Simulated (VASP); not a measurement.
## K(110): what the settings do to the work function

How far does the level below the vacuum of K(110) depend on the numerical settings, and how far on the functional?

Method: PBE; plane waves and PAW (K_pv), in the first sound run; inputs show where later runs differ, in VASP 6.6.1.

Most raw output is cut from this account.

## (1) Starting point

The cell holds 7 atoms: 7 K. Its edges and angles: a = 4.529 Å, b = 4.529 Å, c = 40.189 Å, α = 90.0°, β = 90.0°, γ = 70.5°. Vacuum lies along c.

## (2) The base run

The base run sets the number that all others are held against.

INCAR

```
SYSTEM = K
PREC = Normal
ENCUT = 350
EDIFF = 1E-06
NELM = 120
ISMEAR = 1
SIGMA = 0.1
LREAL = .FALSE.
ALGO = Normal
GGA = PE
NBANDS = 31
LORBIT = 11
LWAVE = .FALSE.
LCHARG = .FALSE.
KPAR = 4
IDIPOL = 3
LDIPOL = .TRUE.
DIPOL = 0.5 0.5 0.5
LVHAR = .TRUE.
LVACPOTAV = .TRUE.
NEDOS = 1500
```

POSCAR

```
K
1.0
    3.6981684656     -2.6150000000      0.0000000000
    3.6981684656      2.6150000000      0.0000000000
    0.0000000000      0.0000000000     40.1890107936
K
7
Direct
    0.0000000000      0.0000000000      0.2239418145
    0.5000000000      0.5000000000      0.3159612097
    0.0000000000      0.0000000000      0.4079806048
    0.5000000000      0.5000000000      0.5000000000
    0.0000000000      0.0000000000      0.5920193952
    0.5000000000      0.5000000000      0.6840387903
    0.0000000000      0.0000000000      0.7760581855
```

KPOINTS

```
Automatic mesh
0
Gamma
6 6 1
0 0 0
```

PAW data sets: K_pv (PBE family, release 64).

Command:

```sh
$ mpirun -np 4 vasp_std
```

Wall time 91 s (4 MPI ranks of AMD EPYC 7R43, shared host); peak memory 1.5 GiB; 6 min of CPU time.

This run has no spin polarisation. Its electron count is odd, so without a moment it is a metal by construction.

This step gave:

```
electronic cycles                          : 24
electrons                                  : 49
free energy (TOTEN)                        : -6.896 eV
energy at zero smearing                    : -6.895 eV
Fermi energy                               : -1.535 eV
metallic                                   : yes
dipole moment                              : 0, 0, 0 e·Å
vacuum levels                              : 0.838, 0.838 eV
work functions of the upper and lower face : 2.373, 2.373 eV
highest filled level below the vacuum      : 2.373 eV
```

Zero at the Fermi level. The planar average of the electrostatic potential by height:

```
height (Å)  planar average of the electrostatic potential (eV)
         0                                                2.37
         1                                                2.37
         2                                                2.37
         3                                                2.37
         4                                                2.37
         5                                                2.35
         6                                                2.26
         7                                                1.85
         8                                               0.591
         9                                               0.846
        10                                               0.916
        11                                                1.71
        12                                               0.784
        13                                               0.918
        14                                                1.38
        15                                                1.50
        16                                               0.900
        17                                               0.841
        18                                                1.69
        19                                                1.03
        20                                               0.967
        21                                               0.876
        22                                                1.78
        23                                               0.825
        24                                               0.932
        25                                                1.21
        26                                                1.64
        27                                               0.889
        28                                               0.824
        29                                                1.55
        30                                                1.15
        31                                               0.864
        32                                               0.543
        33                                                1.68
        34                                                2.22
        35                                                2.34
        36                                                2.37
        37                                                2.37
        38                                                2.37
        39                                                2.37
        40                                                2.37
```

Density of states in the PAW spheres, an atom over height of the layer and energy from the Fermi level.

Ten even steps from '_' (0.000 states/eV) to '@' (0.258 states/eV), each cell a mean:
```
@@%%@@@@@@%%@@
%%@@@@%%@@@@%%
**++**++**++**
======++======
==++++==++++==
::::::::::::::
__..........__
______________
______________
______________
______________
______________
______________
______________
______________
______________
______________
______________
______________
______________
______________
______________
```
Columns: height of the layer (Å) from 9 to 31.2; rows upwards: energy from the Fermi level (eV) from -7.9 to 0.5.

The highest filled level lies 2.37 eV below the vacuum at the upper face.

The map of layer states is cut here 0.5 eV above the Fermi level, so it leaves out the states above that.

## (3) Another mesh, mesh points along a 3, k-mesh 3×3×1

The mesh decides how well the Fermi level or the band edge is found.

Changes to INCAR since step 2:

```diff
@@ -14,3 +14,3 @@
 LCHARG = .FALSE.
-KPAR = 4
+NCORE = 4
 IDIPOL = 3
@@ -20,2 +20 @@
 LVACPOTAV = .TRUE.
-NEDOS = 1500
```

POSCAR is that of step 2.

KPOINTS

```
Automatic mesh
0
Gamma
3 3 1
0 0 0
```

Command:

```sh
$ mpirun -np 4 vasp_std
```

Elapsed: 26 s, on 4 MPI ranks; peak memory 0.58 GiB; 99 s of CPU time.

This step gave:

```
electronic cycles                          : 23
free energy (TOTEN)                        : -7.194 eV
energy at zero smearing                    : -7.189 eV
Fermi energy                               : -1.597 eV
vacuum levels                              : 0.752, 0.752 eV
work functions of the upper and lower face : 2.349, 2.349 eV
highest filled level below the vacuum      : 2.349 eV
```

Force by atom:

```
atom  x (eV/Å)  y (eV/Å)  z (eV/Å)    size
  K1    0.0000    0.0000    0.0393  0.0393
  K2    0.0000    0.0000   -0.0511  0.0511
  K3    0.0000    0.0000    0.0138  0.0138
  K4    0.0000    0.0000    0.0000  0.0000
  K5    0.0000    0.0000   -0.0138  0.0138
  K6    0.0000    0.0000    0.0511  0.0511
  K7    0.0000    0.0000   -0.0393  0.0393
```

Against the base run its depth below the vacuum changes by -0.02 eV and the energy by -42.0 meV an atom.

## (4) Another mesh, mesh points along a 3, k-mesh 3×3×1 (run 2)

INCAR is that of step 3.

POSCAR is that of step 3.

KPOINTS is that of step 3.

Command:

```sh
$ mpirun -np 4 vasp_std
```

Elapsed: 28 s, on 4 MPI ranks; peak memory 0.6 GiB.

Against the base run its depth below the vacuum changes by -0.02 eV and the energy by -42.0 meV an atom.

## (5) Another mesh, mesh points along a 9, k-mesh 9×9×1

Changes to INCAR since step 4:

```diff
@@ -14,3 +14,3 @@
 LCHARG = .FALSE.
-NCORE = 4
+KPAR = 4
 IDIPOL = 3
```

POSCAR is that of step 4.

KPOINTS

```
Automatic mesh
0
Gamma
9 9 1
0 0 0
```

Command:

```sh
$ mpirun -np 4 vasp_std
```

It took 2.1 min on 4 MPI ranks; peak memory 1.8 GiB.

Against the base run its depth below the vacuum changes by +0.00 eV and the energy by -6.8 meV an atom.

## (6) Comparing the runs

Times are for 4 MPI ranks of AMD EPYC 7R43, shared host. The runs compared:

```
no.  mesh points along a  highest filled level below the vacuum (eV)  energy at zero smearing (eV)     time  memory (GiB)
  1                    3                                       2.349                        -7.189     26 s          0.58
  2                    3                                       2.349                        -7.189     28 s           0.6
  3                    9                                       2.376                        -6.943  2.1 min           1.8
```

## (7) Another vacuum, vacuum width 5

Too little vacuum lets the faces of neighbouring images overlap, and too much only costs plane waves.

INCAR is that of step 5.

POSCAR

```
K
1.0
    3.6981684656     -2.6150000000      0.0000000000
    3.6981684656      2.6150000000      0.0000000000
    0.0000000000      0.0000000000     27.1890107936
K
7
Direct
    0.0000000000      0.0000000000      0.0919489134
    0.5000000000      0.5000000000      0.2279659423
    0.0000000000      0.0000000000      0.3639829711
    0.5000000000      0.5000000000      0.5000000000
    0.0000000000      0.0000000000      0.6360170289
    0.5000000000      0.5000000000      0.7720340577
    0.0000000000      0.0000000000      0.9080510866
```

KPOINTS

```
Automatic mesh
0
Gamma
6 6 1
0 0 0
```

Command:

```sh
$ mpirun -np 4 vasp_std
```

Wall time 38 s (4 MPI ranks); peak memory 1 GiB.

This step gave:

```
electronic cycles       : 14
free energy (TOTEN)     : -7.021 eV
energy at zero smearing : -7.019 eV
Fermi energy            : -1.181 eV
```

Force by atom:

```
atom  x (eV/Å)  y (eV/Å)  z (eV/Å)    size
  K1    0.0000    0.0000   -0.0786  0.0786
  K2    0.0000    0.0000    0.0064  0.0064
  K3    0.0000    0.0000    0.0009  0.0009
  K4    0.0000    0.0000    0.0000  0.0000
  K5    0.0000    0.0000   -0.0009  0.0009
  K6    0.0000    0.0000   -0.0064  0.0064
  K7    0.0000    0.0000    0.0786  0.0786
```

The program found no flat vacuum in this gap and printed no vacuum level, so no level below the vacuum can be given.

## (8) Another vacuum, vacuum width 8

INCAR is that of step 7.

POSCAR

```
K
1.0
    3.6981684656     -2.6150000000      0.0000000000
    3.6981684656      2.6150000000      0.0000000000
    0.0000000000      0.0000000000     30.1890107936
K
7
Direct
    0.0000000000      0.0000000000      0.1324985448
    0.5000000000      0.5000000000      0.2549990299
    0.0000000000      0.0000000000      0.3774995149
    0.5000000000      0.5000000000      0.5000000000
    0.0000000000      0.0000000000      0.6225004851
    0.5000000000      0.5000000000      0.7450009701
    0.0000000000      0.0000000000      0.8675014552
```

KPOINTS is that of step 7.

Command:

```sh
$ mpirun -np 4 vasp_std
```

Elapsed: 64 s, on 4 MPI ranks; peak memory 1.1 GiB; 4.2 min of CPU time.

The program found no flat vacuum in this gap and printed no vacuum level, so no level below the vacuum can be given.

## (9) Another vacuum, vacuum width 24

INCAR is that of step 8.

POSCAR

```
K
1.0
    3.6981684656     -2.6150000000      0.0000000000
    3.6981684656      2.6150000000      0.0000000000
    0.0000000000      0.0000000000     46.1890107936
K
7
Direct
    0.0000000000      0.0000000000      0.2598020567
    0.5000000000      0.5000000000      0.3398680378
    0.0000000000      0.0000000000      0.4199340189
    0.5000000000      0.5000000000      0.5000000000
    0.0000000000      0.0000000000      0.5800659811
    0.5000000000      0.5000000000      0.6601319622
    0.0000000000      0.0000000000      0.7401979433
```

KPOINTS is that of step 8.

Command:

```sh
$ mpirun -np 4 vasp_std
```

The job ended after 1.7 min (4 MPI ranks; peak memory 1.6 GiB).

Against the base run its depth below the vacuum changes by +0.00 eV and the energy by -0.0 meV an atom.

## (10) Comparing the runs

Times are for 4 MPI ranks of AMD EPYC 7R43, shared host. Results by setting:

```
no.  vacuum width  electronic cycles  free energy (TOTEN) (eV)  pressure (GPa)     time  memory (GiB)
  1             5                 14                    -7.021         0.04486     38 s           1.0
  2             8                 18                    -6.903         0.06089     64 s           1.1
  3            24                 24                    -6.896         0.04438  1.7 min           1.6
```

## (11) A lower cutoff, ENCUT 210

A lower cutoff is cheaper, and the test is whether a potential difference survives it better than the total energy.

Changes to INCAR since step 9:

```diff
@@ -2,3 +2,3 @@
 PREC = Normal
-ENCUT = 350
+ENCUT = 210
 EDIFF = 1E-06
```

POSCAR

```
K
1.0
    3.6981684656     -2.6150000000      0.0000000000
    3.6981684656      2.6150000000      0.0000000000
    0.0000000000      0.0000000000     40.1890107936
K
7
Direct
    0.0000000000      0.0000000000      0.2239418145
    0.5000000000      0.5000000000      0.3159612097
    0.0000000000      0.0000000000      0.4079806048
    0.5000000000      0.5000000000      0.5000000000
    0.0000000000      0.0000000000      0.5920193952
    0.5000000000      0.5000000000      0.6840387903
    0.0000000000      0.0000000000      0.7760581855
```

KPOINTS is that of step 9.

Command:

```sh
$ mpirun -np 4 vasp_std
```

Wall time 36 s (4 MPI ranks); peak memory 0.77 GiB.

Numbers from this step:

```yaml
energy_at_zero_smearing: -6.896 eV
fermi_energy: -1.535 eV
vacuum_levels: 0.839, 0.839 eV
work_functions_of_the_upper_and_lower_face: 2.374, 2.374 eV
highest_filled_level_below_the_vacuum: 2.374 eV
```

Against the base run its depth below the vacuum changes by +0.00 eV and the energy by -0.1 meV an atom.

## (12) A lower cutoff, ENCUT 280

Changes to INCAR since step 11:

```diff
@@ -2,3 +2,3 @@
 PREC = Normal
-ENCUT = 210
+ENCUT = 280
 EDIFF = 1E-06
```

POSCAR is that of step 11.

KPOINTS is that of step 11.

Command:

```sh
$ mpirun -np 4 vasp_std
```

Elapsed: 62 s, on 4 MPI ranks; peak memory 1.1 GiB; 4 min of CPU time.

Against the base run its depth below the vacuum changes by +0.00 eV and the energy by -0.1 meV an atom.

## (13) Another smearing width, SIGMA 0.02

The width trades sharpness at the Fermi level against the mesh needed.

Changes to INCAR since step 12:

```diff
@@ -2,3 +2,3 @@
 PREC = Normal
-ENCUT = 280
+ENCUT = 350
 EDIFF = 1E-06
@@ -6,3 +6,3 @@
 ISMEAR = 1
-SIGMA = 0.1
+SIGMA = 0.02
 LREAL = .FALSE.
```

POSCAR is that of step 12.

KPOINTS is that of step 12.

Command:

```sh
$ mpirun -np 4 vasp_std
```

Elapsed: 83 s, on 4 MPI ranks; peak memory 1.5 GiB.

This step gave:

- free energy (TOTEN): -6.894 eV
- energy at zero smearing: -6.893 eV
- Fermi energy: -1.540 eV
- work functions of the upper and lower face: 2.379, 2.379 eV
- highest filled level below the vacuum: 2.379 eV

Against the base run its depth below the vacuum changes by +0.01 eV and the energy by +0.2 meV an atom.

## (14) Another smearing width, SIGMA 0.4

Changes to INCAR since step 13:

```diff
@@ -6,3 +6,3 @@
 ISMEAR = 1
-SIGMA = 0.02
+SIGMA = 0.4
 LREAL = .FALSE.
```

POSCAR is that of step 13.

KPOINTS is that of step 13.

Command:

```sh
$ mpirun -np 4 vasp_std
```

The job ended after 86 s (4 MPI ranks; peak memory 1.5 GiB).

Numbers from this step:

* electronic cycles: 23
* free energy (TOTEN): -6.908 eV
* energy at zero smearing: -6.900 eV
* Fermi energy: -1.538 eV
* vacuum levels: 0.831, 0.831 eV
* work functions of the upper and lower face: 2.369, 2.369 eV
* highest filled level below the vacuum: 2.369 eV

Against the base run its depth below the vacuum changes by -0.00 eV and the energy by -0.7 meV an atom.

## (15) All levels side by side

Times are for 4 MPI ranks of AMD EPYC 7R43, shared host. The runs compared:

```
no.                       run  electronic cycles  cutoff used less the lowest (eV)  free energy (TOTEN) (eV)  pressure (GPa)  highest filled level below the vacuum (eV)  time  memory (GiB)
  1                  base run                 24                               140                    -6.896         0.05110                                       2.373  91 s           1.5
  2    series over the cutoff                 24                                 0                    -6.896         0.03538                                       2.374  36 s          0.77
  3    series over the cutoff                 24                                70                    -6.896         0.04936                                       2.374  62 s           1.1
  4  series over the smearing                 24                               140                    -6.894         0.05061                                       2.379  83 s           1.5
  5  series over the smearing                 23                               140                    -6.908         0.05206                                       2.369  86 s           1.5
```

## (16) Another level, functional LDA, disp none

This step: LDA; plane waves and PAW (K_pv) (VASP 6.6.1).

Beside the numerical settings stands the choice of exchange and correlation.

Changes to INCAR since step 14:

```diff
@@ -6,6 +6,6 @@
 ISMEAR = 1
-SIGMA = 0.4
+SIGMA = 0.1
 LREAL = .FALSE.
 ALGO = Normal
-GGA = PE
+GGA = CA
 NBANDS = 31
```

POSCAR is that of step 14.

KPOINTS is that of step 14.

Command:

```sh
$ mpirun -np 4 vasp_std
```

Elapsed: 76 s, on 4 MPI ranks; peak memory 1.2 GiB.

The PAW data sets were made with PBE, though LDA sets exist; this is a small mismatch.

Numbers from this step:

```yaml
electronic_cycles: 24
free_energy_toten: -7.851 eV
energy_at_zero_smearing: -7.851 eV
fermi_energy: -1.713 eV
vacuum_levels: 0.795, 0.795 eV
work_functions_of_the_upper_and_lower_face: 2.508, 2.508 eV
highest_filled_level_below_the_vacuum: 2.508 eV
```

Against the base run its depth below the vacuum changes by +0.13 eV.

(Continued in part 2 of 2.)

[Lines on the potential files, build, host, timing and source positions are cut from VASP's logs without a mark.]

[Logs are printed without paths, hosts, clocks, repeated set-up lines and the standing remarks that a program may print on its own settings, such as how far it seeks lower states.]

[Hosts, paths, dates, database ids (printed as entryN), source tags and the programs' standing remarks are cut or masked in the printed files.]

[Runs that stopped without an error message from VASP are left out.]

[In band tables of VASP the shares of atoms and orbitals are scaled to a sum of 1 inside the atoms' spheres.]
